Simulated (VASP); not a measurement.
Given:

```
KZnF3
1.0
    4.22049     0.00000     0.00000
    0.00000     4.22049     0.00000
    0.00000     0.00000     4.22049
K Zn F
1 1 3
Direct
  0.00000   0.00000   0.00000
  0.50000   0.50000   0.50000
  0.50000   0.00000   0.50000
  0.00000   0.50000   0.50000
  0.50000   0.50000   0.00000
```

Computed with RPBE GGA, VASP's PBE PAW potentials (set 64) (plane waves; VASP 6.6.1). Settings: 520 eV cut-off, 5×5×5 Γ-centred mesh, Gaussian smearing of 0.050 eV, potentials K_sv Zn F.

Problem. Give the energy at these volumes per atom, relative to the lowest: 14.03, 14.48, 14.92, 15.37, 15.82 Å³.

Solution. 13.8, 3.9, 0.0, 1.2, 6.7 meV/atom. A third-order Birch-Murnaghan fit gives B0 = 58.7 GPa and B0′ = 4.3.

The compound is KZnF3 in the cubic perovskite structure. The cell given is the one at the minimum of the fit.
